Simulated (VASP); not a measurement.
# PmN (Fm-3m) in VASP: a series of runs

The runs below take PmN through single point, with LDA+U.

Program: VASP 6.6.1. These are calculated values, not measurements. Logs are shortened: lines on timing, memory, paths and dates and some standing lists are left out, and cuts for length are marked.

## 1. The cell of the first run

It takes space group Fm-3m (No. 225, cubic). Conventional cell: a = 5.094 Å, b = 5.094 Å, c = 5.094 Å, α = 90.00°, β = 90.00°, γ = 90.00°. Within 3.4 Å of Pm (site symmetry m-3m) lie 6 N at 2.55 Å. N (site symmetry m-3m) has 6 Pm at 2.55 Å within 3.4 Å.

## 2. Single point, LDA+U, collinear spin

Input file INCAR:

```
PREC = Accurate
ENCUT = 600
EDIFF = 1E-6
ISMEAR = 0
SIGMA = 0.05
LREAL = False
LASPH = True
NELM = 200
ALGO = Normal
ISIF = 2
LWAVE = False
LCHARG = False
ISPIN = 2
MAGMOM = 4.21 -0.29
LORBIT = 11
NUPDOWN = 3.6
LMAXMIX = 6
LDAU = True
LDAUTYPE = 2
LDAUL = 3 -1
LDAUU = 2 0
LDAUJ = 0 0
LDAUPRINT = 1
GGA = CA
NBANDS = 21
GGA_COMPAT = False
```

Input file KPOINTS:

```
regular mesh
0
Gamma
  6 6 6
```

Input file POSCAR:

```
PmN
1.0
    0.0000000000      2.5467554600      2.5467554600
    2.5467554600      0.0000000000      2.5467554600
    2.5467554600      2.5467554600      0.0000000000
Pm N
1 1
Direct
    0.5000000000      0.5000000000      0.5000000000
    0.0000000000      0.0000000000      0.0000000000
```

Potentials or basis: VASP PAW PBE potentials, release 64 (Pm, N).

On the command line:

```
cat potpaw_PBE.64/Pm/POTCAR potpaw_PBE.64/N/POTCAR > POTCAR
mpirun -np 1 vasp_std > vasp.out
```

OUTCAR:

```text
PREC = Accurate
   ENCUT = 600
   EDIFF = 1E-6
   ISMEAR = 0
   LREAL = False
   LASPH = True
   NELM = 200
   ISIF = 2
   ISPIN = 2
   LORBIT = 11
   NUPDOWN = 3.6
   GGA = CA

 ion  position               nearest neighbor table
   1  0.500  0.500  0.500-   2 2.55   2 2.55   2 2.55   2 2.55   2 2.55   2 2.55
   2  0.000  0.000  0.000-   1 2.55   1 2.55   1 2.55   1 2.55   1 2.55   1 2.55

  LATTYP: Found a face centered cubic cell.
 ALAT       =     5.0935109200

  Lattice vectors:

 A1 = (   0.0000000000,   2.5467554600,   2.5467554600)
 A2 = (   2.5467554600,   0.0000000000,   2.5467554600)
 A3 = (   2.5467554600,   2.5467554600,   0.0000000000)

Analysis of symmetry for initial positions (statically):
=====================================================================
 Subroutine PRICEL returns:
 Original cell was already a primitive cell.

 Routine SETGRP: Setting up the symmetry group for a
 face centered cubic supercell.

 Subroutine GETGRP returns: Found 48 space group operations
 (whereof 48 operations were pure point group operations)
 out of a pool of 48 trial point group operations.

The static configuration has the point symmetry O_h .

Analysis of symmetry for dynamics (positions and initial velocities):
=====================================================================
 Subroutine PRICEL returns:
 Original cell was already a primitive cell.

 Routine SETGRP: Setting up the symmetry group for a
 face centered cubic supercell.

 Subroutine GETGRP returns: Found 48 space group operations
 (whereof 48 operations were pure point group operations)
 out of a pool of 48 trial point group operations.

The dynamic configuration has the point symmetry O_h .

Analysis of structural, dynamic, and magnetic symmetry:
=====================================================================
 Subroutine PRICEL returns:
 Original cell was already a primitive cell.

 Routine SETGRP: Setting up the symmetry group for a
 face centered cubic supercell.

 Subroutine GETGRP returns: Found 48 space group operations
 (whereof 48 operations were pure point group operations)
 out of a pool of 48 trial point group operations.

The overall configuration has the point symmetry O_h .

 Subroutine INISYM returns: Found 48 space group operations
 (whereof 48 operations are pure point group operations),
 and found     1 'primitive' translations

----------------------------------------------------------------------------------------

                                     Primitive cell

  volume of cell :      33.0363

  direct lattice vectors                    reciprocal lattice vectors
     0.000000000  2.546755460  2.546755460    -0.196328233  0.196328233  0.196328233
     2.546755460  0.000000000  2.546755460     0.196328233 -0.196328233  0.196328233
     2.546755460  2.546755460  0.000000000     0.196328233  0.196328233 -0.196328233

  length of vectors
     3.601656112  3.601656112  3.601656112     0.340050475  0.340050475  0.340050475

  position of ions in fractional coordinates (direct lattice)
     0.500000000  0.500000000  0.500000000
     0.000000000  0.000000000  0.000000000

  ion indices of the primitive-cell ions
   primitive index   ion index
                 1           1
                 2           2

----------------------------------------------------------------------------------------

 KPOINTS: regular mesh

Automatic generation of k-mesh.
 Grid dimensions read from file:
 generate k-points for:    6    6    6

 Generating k-lattice:

  Cartesian coordinates                     Fractional coordinates (reciprocal lattice)
    -0.032721372  0.032721372  0.032721372     0.166666667  0.000000000  0.000000000
     0.032721372 -0.032721372  0.032721372     0.000000000  0.166666667  0.000000000
[... 62 lines left out ...]
   EMIN   =  10.00;   EMAX   =-10.00  energy-range for DOS
   EFERMI =   0.00;   METHOD = LEGACY
   ISMEAR =     0;   SIGMA  =   0.05  broadening in eV -4-tet -1-fermi 0-gaus
   EFERMI_NEDOS =   21; number of points for ismear=-14 and -15
   IALGO  =     38    algorithm
   IMIX   =      4    mixing-type and parameters
     AMIX     =   0.40;   BMIX     =  1.00
     AMIX_MAG =   1.60;   BMIX_MAG =  1.00
  volume/ion in A,a.u.               =      16.52       111.47
  Fermi-wavevector in a.u.,A,eV,Ry     =   1.384908  2.617097 26.095568  1.917970
  Thomas-Fermi vector in A             =   2.509368
   LORBIT       =     11    0 simple, 1 ext, 2 COOP (PROOUT), +10 PAW based schemes
 LDA+U is selected, type is set to LDAUTYPE =  2
   angular momentum for each species LDAUL =     3   -1
   U (eV)           for each species LDAUU =   2.0  0.0
   J (eV)           for each species LDAUJ =   0.0  0.0
   GGA     = CA    functional components
   LHFCALC =     F    Hartree Fock is set to
   AEXX    =    0.0000 exact exchange contribution
   IVDW    =     0    specifies the selected vdW correction
   LEPSILON=     F    determine dielectric tensor
   LRPA    =     F    only Hartree local field effects (RPA)
 spin polarized calculation
 Gauss-broadening in eV      SIGMA  =   0.05
  energy-cutoff  :      600.00
  volume of cell :       33.04
 maximum number of plane-waves:      1113
 NGX is ok and might be reduce to    30
   NGX = 15   NGY = 15   NGZ = 15

atom =   1  type =  1  l = 3

 onsite density matrix

spin component  1

  0.3933 -0.0000 -0.4321 -0.0000  0.0000  0.0000 -0.0000
 -0.0000  0.9582 -0.0000  0.0000  0.0000 -0.0000  0.0000
 -0.4321 -0.0000  0.6164 -0.0000 -0.0000 -0.0000 -0.0000
 -0.0000  0.0000 -0.0000  0.0586 -0.0000 -0.0000  0.0000
  0.0000  0.0000 -0.0000 -0.0000  0.6164  0.0000  0.4321
  0.0000 -0.0000 -0.0000 -0.0000  0.0000  0.9511 -0.0000
 -0.0000  0.0000 -0.0000  0.0000  0.4321 -0.0000  0.3933

spin component  2

  0.0195  0.0000  0.0091  0.0000 -0.0000 -0.0000  0.0000
  0.0000  0.0019  0.0000  0.0000 -0.0000  0.0000 -0.0000
  0.0091  0.0000  0.0148  0.0000  0.0000  0.0000  0.0000
  0.0000  0.0000  0.0000  0.0265  0.0000  0.0000 -0.0000
 -0.0000 -0.0000  0.0000  0.0000  0.0148 -0.0000 -0.0091
 -0.0000  0.0000  0.0000  0.0000 -0.0000  0.0078  0.0000
  0.0000 -0.0000  0.0000 -0.0000 -0.0091  0.0000  0.0195

 occupancies and eigenvectors

  o =  0.0019  v =  0.0000  0.0000  0.0000  0.0000  0.0000  0.0000  0.0000  0.0000  1.0000 -0.0000 -0.0000 -0.0000 -0.0000 -0.0000      0.0000  0.0000  0.0000  0.0000  0.0000  0.0000  0.0000  0.0000  0.0000  0.0000  0.0000  0.0000  0.0000  0.0000
  o =  0.0078  v =  0.0000  0.0000  0.0000  0.0000  0.0000  0.0000  0.0000  0.6124 -0.0000 -0.7906 -0.0000  0.0008  0.0002  0.0006      0.0000  0.0000  0.0000  0.0000  0.0000  0.0000  0.0000  0.0000  0.0000  0.0000  0.0000  0.0000  0.0000  0.0000
  o =  0.0078  v =  0.0000  0.0000  0.0000  0.0000  0.0000  0.0000  0.0000 -0.0006  0.0000  0.0008  0.0000  0.7906 -0.0014  0.6124      0.0000  0.0000  0.0000  0.0000  0.0000  0.0000  0.0000  0.0000  0.0000  0.0000  0.0000  0.0000  0.0000  0.0000
  o =  0.0078  v =  0.0000  0.0000  0.0000  0.0000  0.0000  0.0000  0.0000  0.0001 -0.0000 -0.0002  0.0000 -0.0011 -1.0000 -0.0008      0.0000  0.0000  0.0000  0.0000  0.0000  0.0000  0.0000  0.0000  0.0000  0.0000  0.0000  0.0000  0.0000  0.0000
  o =  0.0265  v =  0.0000  0.0000  0.0000  0.0000  0.0000  0.0000  0.0000 -0.0002  0.0000 -0.0001  1.0000 -0.0047  0.0000  0.0060      0.0000  0.0000  0.0000  0.0000  0.0000  0.0000  0.0000  0.0000  0.0000  0.0000  0.0000  0.0000  0.0000  0.0000
  o =  0.0265  v =  0.0000  0.0000  0.0000  0.0000  0.0000  0.0000  0.0000  0.0009  0.0000  0.0007  0.0076  0.6124 -0.0000 -0.7905      0.0000  0.0000  0.0000  0.0000  0.0000  0.0000  0.0000  0.0000  0.0000  0.0000  0.0000  0.0000  0.0000  0.0000
  o =  0.0265  v =  0.0000  0.0000  0.0000  0.0000  0.0000  0.0000  0.0000  0.7906  0.0000  0.6124  0.0002 -0.0007 -0.0000  0.0009      0.0000  0.0000  0.0000  0.0000  0.0000  0.0000  0.0000  0.0000  0.0000  0.0000  0.0000  0.0000  0.0000  0.0000
  o =  0.0586  v =  0.0005  0.0000  0.0004 -0.0215 -0.6122 -0.0000  0.7904  0.0000  0.0000  0.0000  0.0000  0.0000  0.0000  0.0000      0.0000  0.0000  0.0000  0.0000  0.0000  0.0000  0.0000  0.0000  0.0000  0.0000  0.0000  0.0000  0.0000  0.0000
  o =  0.0586  v =  0.7906 -0.0000  0.6124  0.0003  0.0003 -0.0000 -0.0005  0.0000  0.0000  0.0000  0.0000  0.0000  0.0000  0.0000      0.0000  0.0000  0.0000  0.0000  0.0000  0.0000  0.0000  0.0000  0.0000  0.0000  0.0000  0.0000  0.0000  0.0000
  o =  0.0586  v =  0.0002 -0.0000  0.0002 -0.9998  0.0131 -0.0000 -0.0170  0.0000  0.0000  0.0000  0.0000  0.0000  0.0000  0.0000      0.0000  0.0000  0.0000  0.0000  0.0000  0.0000  0.0000  0.0000  0.0000  0.0000  0.0000  0.0000  0.0000  0.0000
  o =  0.9511  v =  0.0000  0.0000 -0.0000  0.0000 -0.0113 -0.9999 -0.0088  0.0000  0.0000  0.0000  0.0000  0.0000  0.0000  0.0000      0.0000  0.0000  0.0000  0.0000  0.0000  0.0000  0.0000  0.0000  0.0000  0.0000  0.0000  0.0000  0.0000  0.0000
  o =  0.9511  v =  0.0000 -0.0000  0.0000 -0.0000  0.7905 -0.0143  0.6123  0.0000  0.0000  0.0000  0.0000  0.0000  0.0000  0.0000      0.0000  0.0000  0.0000  0.0000  0.0000  0.0000  0.0000  0.0000  0.0000  0.0000  0.0000  0.0000  0.0000  0.0000
  o =  0.9511  v = -0.6124 -0.0000  0.7906  0.0000 -0.0000 -0.0000  0.0000  0.0000  0.0000  0.0000  0.0000  0.0000  0.0000  0.0000      0.0000  0.0000  0.0000  0.0000  0.0000  0.0000  0.0000  0.0000  0.0000  0.0000  0.0000  0.0000  0.0000  0.0000
  o =  0.9582  v =  0.0000  1.0000  0.0000 -0.0000  0.0000  0.0000  0.0000  0.0000  0.0000  0.0000  0.0000  0.0000  0.0000  0.0000      0.0000  0.0000  0.0000  0.0000  0.0000  0.0000  0.0000  0.0000  0.0000  0.0000  0.0000  0.0000  0.0000  0.0000

 number of electron      19.9999999 magnetization       3.5999979

 Free energy of the ion-electron system (eV)
  ---------------------------------------------------
  ext. energy  EPLUGINS =         0.00000000
  ---------------------------------------------------
  free energy    TOTEN  =       -18.74182981 eV

  energy without entropy =      -18.74101877  energy(sigma->0) =      -18.74142429

 E-fermi :   7.9444     XC(G=0): -11.6958

 val. band max:        7.9081504796   @ k =  -0.3333   0.5000   0.1667
 cond. band min:       5.7007676150   @ k =   0.5000   0.3333   0.0000
 fundamental gap:     -2.2073828646
 Fermi energy:         5.6134784375

 spin component 1

 k-point     1 :       0.0000    0.0000    0.0000
  band No.  band energies     occupation
      1     -31.5058      1.00000
      2     -11.3210      1.00000
      3     -11.3210      1.00000
      4     -11.3210      1.00000
      5      -5.9623      1.00000
      6       5.0522      1.00000
[... 373 lines left out ...]
     20      14.9000      0.00000
     21      17.9096      0.00000
 Fermi energy:         7.9444143617

 spin component 2

 k-point     1 :       0.0000    0.0000    0.0000
  band No.  band energies     occupation
      1     -29.9100      1.00000
      2     -10.1066      1.00000
      3     -10.1066      1.00000
      4     -10.1066      1.00000
      5      -6.2187      1.00000
      6       5.4824      1.00000
[... 373 lines left out ...]
     20      15.3122      0.00000
     21      18.2896      0.00000

------------------------ aborting loop because EDIFF is reached ----------------------------------------

  FORCE on cell =-STRESS in cart. coord.  units (eV):
  Direction    XX          YY          ZZ          XY          YZ          ZX
  --------------------------------------------------------------------------------------
  -------------------------------------------------------------------------------------
  Total       -2.2629160     -2.2629160     -2.2629160      0.0000000      0.0000000      0.0000000
  in kB     -109.7456434   -109.7456434   -109.7456434      0.0000000      0.0000000      0.0000000
  external PRESSURE =    -109.7456434 kB  Pullay stress =       0.0000000 kB

 VOLUME and BASIS-vectors are now :
 -----------------------------------------------------------------------------
  energy-cutoff  :      600.00
  volume of cell :       33.04
      direct lattice vectors                 reciprocal lattice vectors
     0.000000000  2.546755460  2.546755460    -0.196328233  0.196328233  0.196328233
     2.546755460  0.000000000  2.546755460     0.196328233 -0.196328233  0.196328233
     2.546755460  2.546755460  0.000000000     0.196328233  0.196328233 -0.196328233

 POSITION                                       TOTAL-FORCE (eV/Angst)
 -----------------------------------------------------------------------------------
      2.54676      2.54676      2.54676         0.000000      0.000000     -0.000000
      0.00000      0.00000      0.00000         0.000000      0.000000      0.000000
 -----------------------------------------------------------------------------------
    total drift:                                0.000000     -0.000000      0.000000

  FREE ENERGIE OF THE ION-ELECTRON SYSTEM (eV)
  ---------------------------------------------------
  free  energy   TOTEN  =       -18.7418298086 eV

  energy  without entropy=      -18.7410187747  energy(sigma->0) =      -18.74142429

 total charge

# of ion       s       p       d       f       tot
--------------------------------------------------
    1        2.002   5.604   0.583   4.087  12.277
    2        1.240   2.321   0.000   0.000   3.561
--------------------------------------------------
tot          3.242   7.925   0.583   4.087  15.838

 magnetization (x)

# of ion       s       p       d       f       tot
--------------------------------------------------
    1       -0.008  -0.001  -0.024   3.880   3.848
    2       -0.010  -0.199   0.000   0.000  -0.209
--------------------------------------------------
tot         -0.018  -0.200  -0.024   3.880   3.639
```

It took 56 s on 1 thread of Intel Xeon (Emerald Rapids), shared host; peak memory 0.18 GiB.

What came out:

| Item | Value |
| --- | --- |
| Free energy | -18.7418 eV |
| Pressure | -11.0 GPa |
| Net moment | 3.60 μB per cell |
| Site moments | Pm +3.85; N -0.21 μB |
| Valence electrons inside the program's atomic spheres | Pm 12.28; N 3.56 |

Eigenvalues of the final occupation matrices:
```
    site  spin  trace                         eigenvalues
site 1 f     1   3.99  0.06 0.06 0.06 0.95 0.95 0.95 0.96
site 1 f     2   0.10  0.00 0.01 0.01 0.01 0.03 0.03 0.03
```

Caveat: the magnetic or orbital state may not be the lowest; the cell stands under tension; the PAW data sets were made with another functional, which shifts forces and pressure a little; spin-orbit coupling is left out, which moves the levels of the heavy elements; the total moment is fixed, so each spin has its own Fermi level and the state may be an excited one.

## 3. Single point, LDA+U, collinear spin, ferromagnetic start

Input file INCAR:

```
SYSTEM = PmN
PREC = Accurate
ENCUT = 600
EDIFF = 1E-6
ISMEAR = 0
SIGMA = 0.05
LREAL = .False.
LASPH = .True.
NELM = 200
ALGO = Normal
ISIF = 2
LWAVE = .False.
LCHARG = .False.
ISPIN = 2
MAGMOM = 1 0
LORBIT = 11
NUPDOWN = 1.0
LMAXMIX = 6
LDAU = .True.
LDAUTYPE = 2
LDAUL = 3 -1
LDAUU = 2 0
LDAUJ = 0 0
LDAUPRINT = 1
GGA = CA
NBANDS = 21
GGA_COMPAT = .False.
```

Input file KPOINTS:

```
Automatic mesh
0
Gamma
  6 6 6
  0 0 0
```

POSCAR is that of step 2.

Potentials or basis: VASP PAW PBE potentials, release 64 (Pm, N).

On the command line:

```
cat potpaw_PBE.64/Pm/POTCAR potpaw_PBE.64/N/POTCAR > POTCAR
mpirun -np 1 vasp_std > vasp.out
```

It took 61 s on 1 thread of Intel Xeon (Emerald Rapids), shared host; peak memory 0.18 GiB.

It converged, with:

* Free energy: -16.7570 eV
* Pressure: -13.5 GPa
* Net moment: 1.00 μB per cell
* Site moments: Pm +1.23; N -0.11 μB
* Valence electrons inside the program's atomic spheres: Pm 12.26; N 3.56

Eigenvalues of the final occupation matrices:
```
    site  spin  trace                         eigenvalues
site 1 f     1   2.68  0.00 0.04 0.04 0.04 0.85 0.85 0.85
site 1 f     2   1.40  0.01 0.01 0.01 0.14 0.14 0.14 0.95
```

Caveat: the magnetic or orbital state may not be the lowest; the cell stands under tension; the PAW data sets were made with another functional, which shifts forces and pressure a little; spin-orbit coupling is left out, which moves the levels of the heavy elements; the total moment is fixed, so each spin has its own Fermi level and the state may be an excited one. The state reached can hang on the start; a lower one may exist.

(Continued in part 2 of 2.)
